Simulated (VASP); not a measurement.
# K2MgH4 (C2/m) in VASP: single point with r2SCAN

Aim: the single point of K2MgH4 with r2SCAN.

Everything below comes from runs of VASP 6.6.1. Logs are shortened: lines on timing, memory, paths and dates and some standing lists are left out, and cuts for length are marked.

### 1 The cell of the first run

The structure is monoclinic, space group C2/m (No. 12). The conventional cell has a = 11.089 Å, b = 3.269 Å, c = 6.621 Å, α = 90.00°, β = 116.64°, γ = 90.00°. K (site symmetry m) has 8 H at 2.65 to 3.24 Å and 3 K at 3.26 to 3.27 Å and 1 Mg at 3.40 Å within 3.5 Å. Within 2.6 Å of Mg (site symmetry 2/m) lie 6 H at 1.93 to 2.10 Å. H (site symmetry m) has 2 Mg at 2.10 Å and 5 H at 2.64 to 2.87 Å and 3 K at 2.65 to 2.75 Å within 2.9 Å. Within 2.7 Å of H (site symmetry m) lie 1 Mg at 1.93 Å and 2 K at 2.69 Å.

### 2 Single point, r2SCAN

Contents of POSCAR:

```
K2MgH4
1.0
    5.5444976953     -1.6346061102     -0.0001411740
    5.5444976953      1.6346061102     -0.0001411740
   -2.9681831169      0.0000000000      5.9183472001
K Mg H
2 1 4
Direct
    0.6601189498      0.6601189498      0.6777467944
    0.3398810502      0.3398810502      0.3222532056
    0.0000000000      0.0000000000      0.0000000000
    0.6297323714      0.6297323714      0.0526782789
    0.3702676286      0.3702676286      0.9473217211
    0.0469957849      0.0469957849      0.3185958148
    0.9530042151      0.9530042151      0.6814041852
```

Contents of INCAR.step1:

```
PREC = Accurate
ENCUT = 520
ISMEAR = 0
SIGMA = 0.02
LREAL = F
LASPH = T
NELM = 60
NBANDS = 21
GGA = PE
ALGO = Normal
EDIFF = 1E-4
LWAVE = T
LCHARG = F
```

Contents of INCAR.step2:

```
PREC = Accurate
ENCUT = 520
EDIFF = 1E-6
ISMEAR = 0
SIGMA = 0.02
LREAL = F
LASPH = T
NELM = 60
ALGO = Normal
ISIF = 2
LWAVE = F
LCHARG = T
METAGGA = R2SCAN
LMIXTAU = T
LELF = T
LVHAR = T
NBANDS = 21
ISTART = 1
```

Contents of KPOINTS:

```
regular mesh
0
Gamma
  8 8 4
```

Potentials or basis: VASP PAW PBE potentials, release 64 (K_sv, Mg, H).

Run with:

```bash
$ cat potpaw_PBE.64/K_sv/POTCAR potpaw_PBE.64/Mg/POTCAR potpaw_PBE.64/H/POTCAR > POTCAR
$ cp INCAR.step1 INCAR
$ mpirun -np 1 vasp_std > vasp.out
$ cp INCAR.step2 INCAR
$ mpirun -np 1 vasp_std > vasp.out
```

OUTCAR:

```text
PREC = Accurate
   ENCUT = 520
   EDIFF = 1E-6
   ISMEAR = 0
   LREAL = F
   LASPH = T
   NELM = 60
   ISIF = 2
   METAGGA = R2SCAN
   ISTART = 1

 ion  position               nearest neighbor table
   1  0.660  0.660  0.678-   2 3.26   3 3.40   3 3.71   3 3.71
   2  0.340  0.340  0.322-   1 3.26   3 3.40   3 3.71   3 3.71
   3  0.000  0.000  0.000-   6 1.93   7 1.93   4 2.10   4 2.10   5 2.10   5 2.10   1 3.40   2 3.40
                             2 3.71   1 3.71   2 3.71   1 3.71
   4  0.630  0.630  0.053-   3 2.10   3 2.10
   5  0.370  0.370  0.947-   3 2.10   3 2.10
   6  0.047  0.047  0.319-   3 1.93
   7  0.953  0.953  0.681-   3 1.93

  LATTYP: Found a base centered monoclinic cell.
 ALAT       =    11.0889953942
 B/A-ratio  =     0.2948159057
 C/A-ratio  =     0.5970736910
 COS(beta)  =    -0.4483246317

  Lattice vectors:

 A1 = (   5.5444976953,  -1.6346061102,  -0.0001411740)
 A2 = (   5.5444976953,   1.6346061102,  -0.0001411740)
 A3 = (  -2.9681831169,   0.0000000000,   5.9183472001)

Analysis of symmetry for initial positions (statically):
=====================================================================
 Subroutine PRICEL returns:
 Original cell was already a primitive cell.

 Routine SETGRP: Setting up the symmetry group for a
 base centered monoclinic supercell.

 Subroutine GETGRP returns: Found  4 space group operations
 (whereof  4 operations were pure point group operations)
 out of a pool of  4 trial point group operations.

The static configuration has the point symmetry C_2h.

Analysis of symmetry for dynamics (positions and initial velocities):
=====================================================================
 Subroutine PRICEL returns:
 Original cell was already a primitive cell.

 Routine SETGRP: Setting up the symmetry group for a
 base centered monoclinic supercell.

 Subroutine GETGRP returns: Found  4 space group operations
 (whereof  4 operations were pure point group operations)
 out of a pool of  4 trial point group operations.

The dynamic configuration has the point symmetry C_2h.

 Subroutine INISYM returns: Found  4 space group operations
 (whereof  4 operations are pure point group operations),
 and found     1 'primitive' translations

----------------------------------------------------------------------------------------

                                     Primitive cell

  volume of cell :     107.2754

  direct lattice vectors                    reciprocal lattice vectors
     5.544497695 -1.634606110 -0.000141174     0.090180646 -0.305884088  0.045227605
     5.544497695  1.634606110 -0.000141174     0.090180646  0.305884088  0.045227605
    -2.968183117  0.000000000  5.918347200     0.000004302  0.000000000  0.168968250

  length of vectors
     5.780431805  5.780431805  6.620947409     0.322091851  0.322091851  0.168968250

  position of ions in fractional coordinates (direct lattice)
     0.660118950  0.660118950  0.677746794
     0.339881050  0.339881050  0.322253206
     0.000000000  0.000000000  0.000000000
     0.629732371  0.629732371  0.052678279
     0.370267629  0.370267629  0.947321721
     0.046995785  0.046995785  0.318595815
     0.953004215  0.953004215  0.681404185

  ion indices of the primitive-cell ions
   primitive index   ion index
                 1           1
                 2           2
                 3           3
                 4           4
                 5           5
                 6           6
                 7           7

----------------------------------------------------------------------------------------

 KPOINTS: regular mesh

Automatic generation of k-mesh.
 Grid dimensions read from file:
 generate k-points for:    8    8    4

 Generating k-lattice:

  Cartesian coordinates                     Fractional coordinates (reciprocal lattice)
     0.011272581 -0.038235511  0.005653451     0.125000000 -0.000000000  0.000000000
     0.011272581  0.038235511  0.005653451    -0.000000000  0.125000000  0.000000000
     0.000001076  0.000000000  0.042242063     0.000000000  0.000000000  0.250000000

  Length of vectors
     0.040261481  0.040261481  0.042242063

  Shift w.r.t. Gamma in fractional coordinates (k-lattice)
     0.000000000  0.000000000  0.000000000

 Subroutine IBZKPT returns following result:
 ===========================================

 Found     78 irreducible k-points:

 Following reciprocal coordinates:
            Coordinates               Weight
  0.000000  0.000000  0.000000      1.000000
  0.125000 -0.000000  0.000000      4.000000
  0.250000 -0.000000  0.000000      4.000000
  0.375000  0.000000  0.000000      4.000000
  0.500000 -0.000000  0.000000      2.000000
  0.125000  0.125000  0.000000      2.000000
[... 16 lines left out ...]
  0.125000 -0.000000  0.250000      4.000000
  0.250000  0.000000  0.250000      4.000000
 [... further k-points ...]
   k-points           NKPTS =     78   k-points in BZ     NKDIM =     78   number of bands    NBANDS=     21
   number of dos      NEDOS =    301   number of ions     NIONS =      7
   total plane-waves  NPLWV = 115200
   dimension x,y,z NGX =    48 NGY =   48 NGZ =   50
   dimension x,y,z NGXF=    96 NGYF=   96 NGZF=  100
   ions per type =               2   1   4
   NGX,Y,Z   is equivalent  to a cutoff of  13.80, 13.80, 12.55 a.u.
   NGXF,Y,Z  is equivalent  to a cutoff of  27.61, 27.61, 25.11 a.u.
 SYSTEM =  unknown system
   PREC   = accura    normal or accurate (medium, high low for compatibility)
   ISTART =      1    job   : 0-new  1-cont  2-samecut
   ICHARG =      0    charge: 1-file 2-atom 10-const
   ISPIN  =      1    spin polarized calculation?
   LNONCOLLINEAR =      F non collinear calculations
   LSORBIT =      F    spin-orbit coupling
   LASPH  =      T    aspherical Exc in radial PAW
   ENCUT  =  520.0 eV  38.22 Ry    6.18 a.u.  10.75 10.75 12.31*2*pi/ulx,y,z
   NELM   =     60;   NELMIN=  2; NELMDL=  0     # of ELM steps
   EDIFF  = 0.1E-05   stopping-criterion for ELM
   LREAL  =      F    real-space projection
   EDIFFG = 0.1E-04   stopping-criterion for IOM
   NSW    =      0    number of steps for IOM
   IBRION =     -1    ionic relax: 0-MD 1-quasi-New 2-CG
   NFREE  =      0    steps in history (QN), initial steepest desc. (CG)
   ISIF   =      2    stress and relaxation
   ISYM   =      2    0-nonsym 1-usesym 2-fastsym
   POTIM  = 0.5000    time-step for ionic-motion
   TEBEG  =    0.0;   TEEND  =   0.0 temperature during run
   PSTRESS=    0.0 pullay stress
   NELECT =      24.0000    total number of electrons
   NUPDOWN=      -1.0000    fix difference up-down
   EMIN   =  10.00;   EMAX   =-10.00  energy-range for DOS
   EFERMI =   0.00;   METHOD = LEGACY
   ISMEAR =     0;   SIGMA  =   0.02  broadening in eV -4-tet -1-fermi 0-gaus
   EFERMI_NEDOS =   21; number of points for ismear=-14 and -15
   IALGO  =     38    algorithm
   IMIX   =      4    mixing-type and parameters
     AMIX     =   0.40;   BMIX     =  1.00
     AMIX_MAG =   1.60;   BMIX_MAG =  1.00
  volume/ion in A,a.u.               =      15.33       103.42
  Fermi-wavevector in a.u.,A,eV,Ry     =   0.993829  1.878065 13.438432  0.987697
  Thomas-Fermi vector in A             =   2.125738
   LORBIT       =      0    0 simple, 1 ext, 2 COOP (PROOUT), +10 PAW based schemes
   METAGGA = R2SCAN    functional components
   LHFCALC =     F    Hartree Fock is set to
   AEXX    =    0.0000 exact exchange contribution
   IVDW    =     0    specifies the selected vdW correction
   LEPSILON=     F    determine dielectric tensor
   LRPA    =     F    only Hartree local field effects (RPA)
 non-spin polarized calculation
 Gauss-broadening in eV      SIGMA  =   0.02
  energy-cutoff  :      520.00
  volume of cell :      107.28
 maximum number of plane-waves:      2910
 NGX is ok and might be reduce to    48
   NGX = 21   NGY = 21   NGZ = 25

 number of electron      24.0000000 magnetization

 Free energy of the ion-electron system (eV)
  ---------------------------------------------------
  ext. energy  EPLUGINS =         0.00000000
  ---------------------------------------------------
  free energy    TOTEN  =       -31.89863225 eV

  energy without entropy =      -31.89863225  energy(sigma->0) =      -31.89863225

 E-fermi :  -0.7023     XC(G=0):  -8.3519

 val. band max:       -0.8197456906   @ k =   0.5000   0.5000   0.5000
 cond. band min:       2.7083027043   @ k =   0.5000   0.5000   0.5000
 fundamental gap:      3.5280483949
 Fermi energy:        -0.7023403151

 k-point     1 :       0.0000    0.0000    0.0000
  band No.  band energies     occupation
      1     -31.5649      2.00000
      2     -31.4968      2.00000
      3     -14.5248      2.00000
      4     -14.2924      2.00000
      5     -14.2044      2.00000
      6     -14.0494      2.00000
[... 13 lines left out ...]
     20       8.8134      0.00000
     21       8.8269      0.00000

 k-point     2 :       0.1250   -0.0000    0.0000
  band No.  band energies     occupation
      1     -31.5490      2.00000
      2     -31.4835      2.00000
      3     -14.5007      2.00000
      4     -14.2745      2.00000
      5     -14.1862      2.00000
      6     -14.0536      2.00000
[... 13 lines left out ...]
     20       8.4722      0.00000
     21       8.5736      0.00000

 k-point     3 :       0.2500   -0.0000    0.0000
  band No.  band energies     occupation
      1     -31.5101      2.00000
      2     -31.4513      2.00000
      3     -14.4432      2.00000
      4     -14.3705      2.00000
      5     -14.3077      2.00000
      6     -14.2272      2.00000
[... 13 lines left out ...]
     20       7.9516      0.00000
     21       8.1298      0.00000

 k-point     4 :       0.3750    0.0000    0.0000
  band No.  band energies     occupation
      1     -31.4704      2.00000
      2     -31.4189      2.00000
      3     -14.6693      2.00000
      4     -14.5882      2.00000
      5     -14.3802      2.00000
      6     -14.1740      2.00000
[... 13 lines left out ...]
     20       7.9607      0.00000
     21       8.1507      0.00000

 k-point     5 :       0.5000   -0.0000    0.0000
  band No.  band energies     occupation
      1     -31.4538      2.00000
      2     -31.4056      2.00000
      3     -14.7884      2.00000
      4     -14.6991      2.00000
      5     -14.3556      2.00000
      6     -14.1492      2.00000
[... 13 lines left out ...]
     20       8.1856      0.00000
     21       8.3532      0.00000
[... 382 lines left out ...]
     20       8.9597      0.00000
     21       9.0446      0.00000

 k-point    22 :      -0.0000   -0.0000    0.2500
  band No.  band energies     occupation
      1     -31.5615      2.00000
      2     -31.5002      2.00000
      3     -14.5146      2.00000
      4     -14.2860      2.00000
      5     -14.2060      2.00000
      6     -14.0704      2.00000
[... 13 lines left out ...]
     20       8.5518      0.00000
     21       9.0310      0.00000

 k-point    23 :       0.1250   -0.0000    0.2500
  band No.  band energies     occupation
      1     -31.5448      2.00000
      2     -31.4877      2.00000
      3     -14.4869      2.00000
      4     -14.2770      2.00000
      5     -14.1778      2.00000
      6     -14.0732      2.00000
[... 13 lines left out ...]
     20       8.0966      0.00000
     21       8.5285      0.00000

 k-point    24 :       0.2500    0.0000    0.2500
  band No.  band energies     occupation
      1     -31.5065      2.00000
      2     -31.4549      2.00000
      3     -14.4353      2.00000
      4     -14.3741      2.00000
      5     -14.3129      2.00000
      6     -14.2215      2.00000
[... 13 lines left out ...]
     20       7.8620      0.00000
     21       8.2944      0.00000

 [... further k-points ...]

------------------------ aborting loop because EDIFF is reached ----------------------------------------

  FORCE on cell =-STRESS in cart. coord.  units (eV):
  Direction    XX          YY          ZZ          XY          YZ          ZX
  --------------------------------------------------------------------------------------
  -------------------------------------------------------------------------------------
  Total       -0.0567731     -0.0870755     -0.1021950      0.0000000      0.0000000      0.0024678
  in kB       -0.8479167     -1.3004885     -1.5263005      0.0000000      0.0000000      0.0368565
  external PRESSURE =      -1.2249019 kB  Pullay stress =       0.0000000 kB

 VOLUME and BASIS-vectors are now :
 -----------------------------------------------------------------------------
  energy-cutoff  :      520.00
  volume of cell :      107.28
      direct lattice vectors                 reciprocal lattice vectors
     5.544497695 -1.634606110 -0.000141174     0.090180646 -0.305884088  0.045227605
     5.544497695  1.634606110 -0.000141174     0.090180646  0.305884088  0.045227605
    -2.968183117  0.000000000  5.918347200     0.000004302  0.000000000  0.168968250

 POSITION                                       TOTAL-FORCE (eV/Angst)
 -----------------------------------------------------------------------------------
      5.30838      0.00000      4.01095         0.000387      0.000000      0.002255
      2.81243      0.00000      1.90711        -0.000387      0.000000     -0.002255
      0.00000      0.00000      0.00000         0.000000      0.000000      0.000000
      6.82674      0.00000      0.31159        -0.011907      0.000000     -0.003830
      1.29407      0.00000      5.60647         0.011907      0.000000      0.003830
     -0.42451      0.00000      1.88555         0.001506      0.000000     -0.020010
      8.54533      0.00000      4.03252        -0.001506      0.000000      0.020010
 -----------------------------------------------------------------------------------
    total drift:                                0.000000      0.000000      0.000000

  FREE ENERGIE OF THE ION-ELECTRON SYSTEM (eV)
  ---------------------------------------------------
  free  energy   TOTEN  =       -31.8986322549 eV

  energy  without entropy=      -31.8986322549  energy(sigma->0) =      -31.89863225
```

Run time: 28 min. Hardware: 1 thread of Intel Xeon Platinum 8375C at 2.90GHz (Ice Lake), shared host; peak memory 0.47 GiB.

What came out:

```
Free energy            : -31.8986 eV
Pressure               : -0.1 GPa
Largest force          : 0.020 eV/Å
Band gap on the k mesh : 3.53 eV
```

Forces on the atoms (eV/Å):
```
K    0.000  0.000  0.002
K    0.000  0.000 -0.002
Mg   0.000  0.000  0.000
H   -0.012  0.000 -0.004
H    0.012  0.000  0.004
H    0.002  0.000 -0.020
H   -0.002  0.000  0.020
```

Caveat: the PAW data sets were made with another functional, which shifts forces and pressure a little. A k mesh can miss the band edges.
